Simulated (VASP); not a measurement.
Computed with PBEsol GGA, VASP's PBE PAW potentials (set 64) (plane waves; VASP).

The input files of a VASP run:

**KPOINTS**
```
Automatic mesh
0
Gamma
11 11 6
0 0 0
```

### INCAR
```
SYSTEM = Dy
PREC = Accurate
ENCUT = 520
EDIFF = 1E-6
NELM = 100
ALGO = Normal
LREAL = .FALSE.
LASPH = .TRUE.
ISMEAR = 1
SIGMA = 0.1
GGA = PS
LMAXMIX = 6
LWAVE = .FALSE.
LCHARG = .FALSE.
IBRION = 2
ISIF = 3
NSW = 60
EDIFFG = -0.01
```

### POSCAR
```
Dy
1.0
  1.7768241773  -3.0775495577   0.0000000000
  1.7768241773   3.0775495577   0.0000000000
  0.0000000000   0.0000000000   5.5066773188
Dy
2
Direct
  0.3333330000   0.6666670000   0.2500000000
  0.6666670000   0.3333330000   0.7500000000
```

POTCAR, in this order: Dy_3 (PBE.64 set). Program: vasp_std.

Output

File OSZICAR:
```
       N       E                     dE             d eps       ncg     rms          rms(c)
DAV:   1     0.520746493293E+02    0.52075E+02   -0.88507E+03  1664   0.125E+03
DAV:   2    -0.630579906051E+01   -0.58380E+02   -0.57165E+02  1689   0.320E+02
DAV:   3    -0.981226694070E+01   -0.35065E+01   -0.32542E+01  2324   0.425E+01
DAV:   4    -0.993104110125E+01   -0.11877E+00   -0.11787E+00  2195   0.874E+00
DAV:   5    -0.993529881033E+01   -0.42577E-02   -0.42403E-02  2329   0.115E+00    0.249E+01
DAV:   6    -0.992900610193E+01    0.62927E-02   -0.26401E-02  2527   0.148E+00    0.148E+01
DAV:   7    -0.993470961549E+01   -0.57035E-02   -0.44757E-02  2494   0.197E+00    0.250E-01
DAV:   8    -0.993430826950E+01    0.40135E-03   -0.25812E-03  2109   0.423E-01    0.615E-02
DAV:   9    -0.993430865064E+01   -0.38114E-06   -0.22310E-04  2102   0.139E-01    0.305E-02
DAV:  10    -0.993430380698E+01    0.48437E-05   -0.25515E-05  2123   0.421E-02    0.277E-02
DAV:  11    -0.993430402020E+01   -0.21322E-06   -0.16755E-06  1324   0.122E-02
   1 F= -.99343040E+01 E0= -.99344304E+01  d E =-.993430E+01
```

**OUTCAR**
```
------------------------ aborting loop because EDIFF is reached ----------------------------------------
  FORCE on cell =-STRESS in cart. coord.  units (eV):
  Direction    XX          YY          ZZ          XY          YZ          ZX
  --------------------------------------------------------------------------------------
  Total       -0.0112729     -0.0112729     -0.0068443      0.0000000      0.0000000      0.0000000
  in kB       -0.2999017     -0.2999017     -0.1820826      0.0000000      0.0000000      0.0000000
  external PRESSURE =      -0.2606287 kB  Pullay stress =       0.0000000 kB
  volume of cell :       60.22
      direct lattice vectors                 reciprocal lattice vectors
     1.776824177 -3.077549558  0.000000000     0.281400944 -0.162466921  0.000000000
     1.776824177  3.077549558  0.000000000     0.281400944  0.162466921  0.000000000
     0.000000000  0.000000000  5.506677319     0.000000000  0.000000000  0.181597712
 POSITION                                       TOTAL-FORCE (eV/Angst)
 -----------------------------------------------------------------------------------
      1.77682      1.02585      1.37667         0.000000      0.000000      0.000000
      1.77682     -1.02585      4.13001        -0.000000     -0.000000      0.000000
 -----------------------------------------------------------------------------------
    total drift:                                0.000002      0.000097     -0.000011
  FREE ENERGIE OF THE ION-ELECTRON SYSTEM (eV)
  ---------------------------------------------------
  free  energy   TOTEN  =        -9.9343040202 eV

  energy  without entropy=       -9.9346832525  energy(sigma->0) =       -9.93443043

 reached required accuracy - stopping structural energy minimisation
```
(Selected blocks of OUTCAR.)

### OUTCAR
```
 val. band max:        3.2749431414   @ k =   0.4545  -0.0000   0.5000

 cond. band min:       3.2903036907   @ k =   0.3636   0.0909   0.0000


 Fermi energy:         3.2876700677

 k-point     1 :       0.0000    0.0000    0.0000
  band No.  band energies     occupation
      1     -20.3362      2.00000
      2     -19.6565      2.00000
      3     -19.6565      2.00000
      4     -19.5200      2.00000
      5     -19.5200      2.00000
      6     -19.4547      2.00000
      7      -1.9737      2.00000
      8       0.9849      2.00000
      9       4.8045     -0.00000
     10       5.0506     -0.00000
     11       5.0506     -0.00000
     12       5.5523      0.00000
     13       5.8241      0.00000

 k-point     2 :       0.0909    0.0000    0.0000
  band No.  band energies     occupation
      1     -20.3152      2.00000
      2     -19.6983      2.00000
      3     -19.6711      2.00000
      4     -19.5646      2.00000
      5     -19.5249      2.00000
      6     -19.4654      2.00000
      7      -1.7657      2.00000
      8       1.1828      2.00000
      9       4.5130     -0.00000
     10       4.5854     -0.00000
     11       5.2484     -0.00000
     12       5.5854      0.00000
     13       5.9068      0.00000

 k-point     3 :       0.1818    0.0000    0.0000
  band No.  band energies     occupation
      1     -20.2556      2.00000
      2     -19.8105      2.00000
      3     -19.7086      2.00000
      4     -19.6801      2.00000
      5     -19.5394      2.00000
      6     -19.4973      2.00000
      7      -1.1810      2.00000
      8       1.6878      2.00000
      9       3.8289     -0.00000
     10       3.9135     -0.00000
     11       5.1019     -0.00000
     12       5.6346      0.00000
     13       5.6393      0.00000

 k-point     4 :       0.2727    0.0000    0.0000
  band No.  band energies     occupation
      1     -20.1669      2.00000
      2     -19.9578      2.00000
      3     -19.8229      2.00000
...
```

The 4f electrons are frozen in the core of the lanthanide potential, so 4f levels and their magnetism are missing. Dy is a metal: the "val. band max" and "cond. band min" are only the levels on the k-mesh next to the Fermi energy, not the edges of a gap.

The metal is Dy in the hcp structure. It was relaxed first. The start is the result of an earlier pass.
